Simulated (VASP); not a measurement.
# K2NaNb3O9 (P4mm) in VASP: single point with PBEsol

Aim: the single point of K2NaNb3O9 with PBEsol.

Everything below comes from runs of VASP 6.6.1. Logs are shortened: lines on timing, memory, paths and dates and some standing lists are left out, and cuts for length are marked.

### Step 1. The cell of the first run

Symmetry: P4mm, No. 99, tetragonal system. The conventional cell has a = 3.954 Å, b = 3.954 Å, c = 12.145 Å, α = 90.00°, β = 90.00°, γ = 90.00°. K (site symmetry 4mm) has 12 O at 2.76 to 2.94 Å and 8 Nb at 3.43 to 3.49 Å within 3.6 Å. K (site symmetry 4mm) has 12 O at 2.76 to 2.93 Å and 8 Nb at 3.43 to 3.49 Å within 3.6 Å. O (site symmetry 4mm) has 2 Nb at 1.86 to 2.22 Å within 2.5 Å. Within 2.6 Å of O (site symmetry 2mm) lie 2 Nb at 1.98 Å. O (site symmetry 4mm) has 2 Nb at 1.86 to 2.22 Å within 2.5 Å. O (site symmetry 2mm) has 2 Nb at 1.98 Å within 2.6 Å. O (site symmetry 4mm) has 2 Nb at 1.85 to 2.14 Å within 2.5 Å. O (site symmetry 2mm) has 2 Nb at 1.99 Å within 2.6 Å.

### Step 2. Single point, PBEsol

Input file INCAR:

```
  PREC = Accurate
  ENCUT = 520
  EDIFF = 1E-6
  ISMEAR = -1
  SIGMA = 0.02
  LREAL = Auto
  LASPH = T
  NELM = 60
  ALGO = Normal
  ISIF = 2
  LWAVE = F
  LCHARG = F
  GGA = PS
  NBANDS = 72
```

Input file KPOINTS:

```
Automatic mesh
0
Gamma
  6 6 2
```

Input file POSCAR:

```
K2NaNb3O9
1.0
    3.9542016592      0.0000000000      0.0000000000
    0.0000000000      3.9542016592      0.0000000000
    0.0000000000      0.0000000000     12.1448647791
K O Nb Na
2 9 3 1
Direct
    0.0000000000      0.0000000000      0.0884001284
    0.0000000000      0.0000000000      0.4245861383
    0.5000000000      0.5000000000      0.0783067187
    0.5000000000      0.0000000000      0.2470867799
    0.0000000000      0.5000000000      0.2470867799
    0.5000000000      0.5000000000      0.4140960294
    0.5000000000      0.0000000000      0.5835421739
    0.0000000000      0.5000000000      0.5835421739
    0.5000000000      0.5000000000      0.7487738374
    0.5000000000      0.0000000000      0.9095189108
    0.0000000000      0.5000000000      0.9095189108
    0.5000000000      0.5000000000      0.2610184451
    0.5000000000      0.5000000000      0.5964930427
    0.5000000000      0.5000000000      0.9247576575
    0.0000000000      0.0000000000      0.7665468046
```

Potentials or basis: VASP PAW PBE potentials, release 64 (K_sv, O, Nb_sv, Na_pv).

On the command line:

```console
cat potpaw_PBE.64/K_sv/POTCAR potpaw_PBE.64/O/POTCAR potpaw_PBE.64/Nb_sv/POTCAR potpaw_PBE.64/Na_pv/POTCAR > POTCAR
mpirun -np 1 vasp_std > vasp.out
```

OUTCAR:

```text
PREC = Accurate
   ENCUT = 520
   EDIFF = 1E-6
   ISMEAR = -1
   LREAL = Auto
   LASPH = T
   NELM = 60
   ISIF = 2
   GGA = PS

 ion  position               nearest neighbor table
   1  0.000  0.000  0.088-   4 2.76   5 2.76   5 2.76   4 2.76   3 2.80   3 2.80   3 2.80   3 2.80

   2  0.000  0.000  0.425-   7 2.76   8 2.76   8 2.76   7 2.76   6 2.80   6 2.80   6 2.80   6 2.80

   3  0.500  0.500  0.078-  14 1.86  12 2.22   1 2.80   1 2.80   1 2.80   1 2.80
   4  0.500  0.000  0.247-  12 1.98  12 1.98   1 2.76   1 2.76
   5  0.000  0.500  0.247-  12 1.98  12 1.98   1 2.76   1 2.76
   6  0.500  0.500  0.414-  12 1.86  13 2.22   2 2.80   2 2.80   2 2.80   2 2.80
   7  0.500  0.000  0.584-  13 1.98  13 1.98   2 2.76   2 2.76
   8  0.000  0.500  0.584-  13 1.98  13 1.98   2 2.76   2 2.76
   9  0.500  0.500  0.749-  13 1.85  14 2.14
  10  0.500  0.000  0.910-  14 1.99  14 1.99
  11  0.000  0.500  0.910-  14 1.99  14 1.99
  12  0.500  0.500  0.261-   6 1.86   5 1.98   4 1.98   4 1.98   5 1.98   3 2.22
  13  0.500  0.500  0.596-   9 1.85   8 1.98   7 1.98   7 1.98   8 1.98   6 2.22
  14  0.500  0.500  0.925-   3 1.86  10 1.99  11 1.99  10 1.99  11 1.99   9 2.14
  15  0.000  0.000  0.767-

  LATTYP: Found a simple tetragonal cell.
 ALAT       =     3.9542016592
 C/A-ratio  =     3.0713822475

  Lattice vectors:

 A1 = (   3.9542016592,   0.0000000000,   0.0000000000)
 A2 = (   0.0000000000,   3.9542016592,   0.0000000000)
 A3 = (   0.0000000000,   0.0000000000,  12.1448647791)

Analysis of symmetry for initial positions (statically):
=====================================================================
 Subroutine PRICEL returns:
 Original cell was already a primitive cell.

 Routine SETGRP: Setting up the symmetry group for a
 simple tetragonal supercell.

 Subroutine GETGRP returns: Found  8 space group operations
 (whereof  8 operations were pure point group operations)
 out of a pool of 16 trial point group operations.

The static configuration has the point symmetry C_4v.

Analysis of symmetry for dynamics (positions and initial velocities):
=====================================================================
 Subroutine PRICEL returns:
 Original cell was already a primitive cell.

[... 139 lines left out ...]
   NELECT =     118.0000    total number of electrons
   NUPDOWN=      -1.0000    fix difference up-down
   EMIN   =  10.00;   EMAX   =-10.00  energy-range for DOS
   EFERMI =   0.00;   METHOD = LEGACY
   ISMEAR =    -1;   SIGMA  =   0.02  broadening in eV -4-tet -1-fermi 0-gaus
   EFERMI_NEDOS =   21; number of points for ismear=-14 and -15
   IALGO  =     38    algorithm
   IMIX   =      4    mixing-type and parameters
     AMIX     =   0.40;   BMIX     =  1.00
     AMIX_MAG =   1.60;   BMIX_MAG =  1.00
  volume/ion in A,a.u.               =      12.66        85.43
  Fermi-wavevector in a.u.,A,eV,Ry     =   1.397007  2.639961 26.553537  1.951630
  Thomas-Fermi vector in A             =   2.520306
   LORBIT       =      0    0 simple, 1 ext, 2 COOP (PROOUT), +10 PAW based schemes
   GGA     = PS    functional components
   LHFCALC =     F    Hartree Fock is set to
   AEXX    =    0.0000 exact exchange contribution
   IVDW    =     0    specifies the selected vdW correction
   LEPSILON=     F    determine dielectric tensor
   LRPA    =     F    only Hartree local field effects (RPA)
 non-spin polarized calculation
  energy-cutoff  :      520.00
  volume of cell :      189.89
 maximum number of plane-waves:      5166
 NGX is ok and might be reduce to    30
   NGX = 15   NGY = 15   NGZ = 45

 number of electron     117.9999979 magnetization

 Free energy of the ion-electron system (eV)
  ---------------------------------------------------
  ext. energy  EPLUGINS =         0.00000000
  ---------------------------------------------------
  free energy    TOTEN  =      -122.16396528 eV

  energy without entropy =     -122.16396528  energy(sigma->0) =     -122.16396528

 E-fermi :   3.9002     XC(G=0): -10.8975

 val. band max:        3.3526098573   @ k =   0.5000   0.5000   0.5000
 cond. band min:       4.8550247070   @ k =   0.0000   0.0000   0.0000
 fundamental gap:      1.5024148498
 Fermi energy:         3.9002236355

 k-point     1 :       0.0000    0.0000    0.0000
  band No.  band energies     occupation
      1     -51.4248      2.00000
      2     -51.4003      2.00000
      3     -51.3711      2.00000
      4     -27.7247      2.00000
      5     -27.7037      2.00000
      6     -27.6199      2.00000
[... 1469 lines left out ...]
     70      10.8416      0.00000
     71      11.3873      0.00000
 [bands above 71 left out]

------------------------ aborting loop because EDIFF is reached ----------------------------------------

  FORCE on cell =-STRESS in cart. coord.  units (eV):
  Direction    XX          YY          ZZ          XY          YZ          ZX
  --------------------------------------------------------------------------------------
  -------------------------------------------------------------------------------------
  Total       -0.1498154     -0.1498154     -0.0385401      0.0000000      0.0000000      0.0000000
  in kB       -1.2640278     -1.2640278     -0.3251717      0.0000000      0.0000000      0.0000000
  external PRESSURE =      -0.9510757 kB  Pullay stress =       0.0000000 kB

 VOLUME and BASIS-vectors are now :
 -----------------------------------------------------------------------------
  energy-cutoff  :      520.00
  volume of cell :      189.89
      direct lattice vectors                 reciprocal lattice vectors
     3.954201659  0.000000000  0.000000000     0.252895549  0.000000000  0.000000000
     0.000000000  3.954201659  0.000000000     0.000000000  0.252895549  0.000000000
     0.000000000  0.000000000 12.144864779     0.000000000  0.000000000  0.082339328

 POSITION                                       TOTAL-FORCE (eV/Angst)
 -----------------------------------------------------------------------------------
      0.00000      0.00000      1.07361        -0.000000      0.000000     -0.010838
      0.00000      0.00000      5.15654         0.000000      0.000000     -0.006618
      1.97710      1.97710      0.95102         0.000000      0.000000      0.015789
      1.97710      0.00000      3.00084         0.000000      0.000000      0.010452
      0.00000      1.97710      3.00084         0.000000     -0.000000      0.010452
      1.97710      1.97710      5.02914         0.000000     -0.000000      0.022948
      1.97710      0.00000      7.08704        -0.000000      0.000000      0.012688
      0.00000      1.97710      7.08704         0.000000      0.000000      0.012688
      1.97710      1.97710      9.09376         0.000000      0.000000      0.029439
      1.97710      0.00000     11.04598         0.000000      0.000000      0.007576
      0.00000      1.97710     11.04598        -0.000000      0.000000      0.007576
      1.97710      1.97710      3.17003         0.000000      0.000000     -0.033320
      1.97710      1.97710      7.24433         0.000000     -0.000000     -0.024060
      1.97710      1.97710     11.23106         0.000000      0.000000     -0.047104
      0.00000      0.00000      9.30961         0.000000      0.000000     -0.007668
 -----------------------------------------------------------------------------------
    total drift:                                0.000000      0.000000      0.009578

  FREE ENERGIE OF THE ION-ELECTRON SYSTEM (eV)
  ---------------------------------------------------
  free  energy   TOTEN  =      -122.1639652836 eV

  energy  without entropy=     -122.1639652836  energy(sigma->0) =     -122.16396528
```

OSZICAR:

```text
N       E                     dE             d eps       ncg     rms          rms(c)
DAV:   1     0.145869394157E+04    0.14587E+04   -0.62879E+04  2880   0.173E+03
DAV:   2     0.229950742414E+02   -0.14357E+04   -0.13890E+04  3416   0.607E+02
DAV:   3    -0.136473970901E+03   -0.15947E+03   -0.15744E+03  4136   0.193E+02
DAV:   4    -0.146688992786E+03   -0.10215E+02   -0.10167E+02  4752   0.457E+01
DAV:   5    -0.147185715389E+03   -0.49672E+00   -0.49613E+00  5056   0.849E+00    0.328E+01
DAV:   6    -0.122611796163E+03    0.24574E+02   -0.12768E+02  4048   0.526E+01    0.135E+01
DAV:   7    -0.122238604177E+03    0.37319E+00   -0.12302E+01  4160   0.154E+01    0.791E+00
DAV:   8    -0.122184957688E+03    0.53646E-01   -0.15514E+00  4776   0.664E+00    0.195E+00
DAV:   9    -0.122164525289E+03    0.20432E-01   -0.22585E-01  4008   0.275E+00    0.120E+00
DAV:  10    -0.122163565457E+03    0.95983E-03   -0.38112E-02  3944   0.113E+00    0.441E-01
DAV:  11    -0.122163971102E+03   -0.40565E-03   -0.84969E-03  4176   0.536E-01    0.965E-02
DAV:  12    -0.122163979499E+03   -0.83970E-05   -0.12435E-03  4776   0.182E-01    0.708E-02
DAV:  13    -0.122163969015E+03    0.10485E-04   -0.21334E-04  4096   0.765E-02    0.302E-02
DAV:  14    -0.122163965645E+03    0.33700E-05   -0.63461E-05  4728   0.480E-02    0.118E-02
DAV:  15    -0.122163965959E+03   -0.31385E-06   -0.19775E-05  3936   0.211E-02    0.636E-03
DAV:  16    -0.122163965284E+03    0.67511E-06   -0.23643E-06  2552   0.875E-03
   1 F= -.12216397E+03 E0= -.12216397E+03  d E =-.411991E-13
```

stdout:

```text
POSCAR found type information on POSCAR K O NbNa
 POSCAR found :  4 types and      15 ions
 scaLAPACK will be used
 -----------------------------------------------------------------------------
|                                                                             |
|                                                                             |
|     You enforced a specific xc type in the INCAR file but a different       |
|     I HOPE YOU KNOW WHAT YOU ARE DOING!                                     |
|                                                                             |
 -----------------------------------------------------------------------------

 LDA part: xc-table for (Slater+PW92), standard interpolation
 POSCAR, INCAR and KPOINTS ok, starting setup
 FFT: planning ... GRIDC
 FFT: planning ... GRID_SOFT
 FFT: planning ... GRID
 WAVECAR not read
 entering main loop
```

It took 6.4 min on 1 thread of AMD EPYC 7R43 (Zen 3), shared host; peak memory 0.33 GiB.

What came out:

* Free energy: -122.1640 eV
* Pressure: -0.1 GPa
* Largest force: 0.047 eV/Å
* Band gap on the k mesh: 1.50 eV, indirect (least direct gap 2.35 eV)

Forces on the atoms (eV/Å):
```
K    0.000  0.000 -0.011
K    0.000  0.000 -0.007
O    0.000  0.000  0.016
O    0.000  0.000  0.010
O    0.000  0.000  0.010
O    0.000  0.000  0.023
O    0.000  0.000  0.013
O    0.000  0.000  0.013
O    0.000  0.000  0.029
O    0.000  0.000  0.008
O    0.000  0.000  0.008
Nb   0.000  0.000 -0.033
Nb   0.000  0.000 -0.024
Nb   0.000  0.000 -0.047
Na   0.000  0.000 -0.008
```

Stress tensor (GPa, compression positive):
```
-0.13  0.00  0.00
 0.00 -0.13  0.00
 0.00  0.00 -0.03
```

Levels at points of the mesh, in eV from the valence-band top:
```tsv
k point	band 56	band 57	band 58	band 59	band 60	band 61	band 62	band 63
(0.00, 0.00, 0.00)	-0.92	-0.92	-0.84	-0.84	1.50	1.57	1.65	2.22
(0.50, 0.00, 0.00)	-1.46	-1.20	-0.55	-0.46	2.31	3.76	3.86	4.17
(0.50, 0.50, 0.00)	-0.48	-0.14	-0.08	0.00	4.35	4.35	4.95	4.95
(0.00, 0.00, 0.50)	-0.92	-0.92	-0.84	-0.84	1.51	1.56	1.66	2.73
(0.50, 0.00, 0.50)	-1.46	-1.25	-1.16	-0.27	2.80	2.84	4.17	4.23
(0.50, 0.50, 0.50)	-0.24	-0.14	-0.08	0.00	4.49	4.49	4.55	4.55
```

Caveat: the PAW data sets were made with another functional, which shifts forces and pressure a little. A k mesh can miss the band edges.
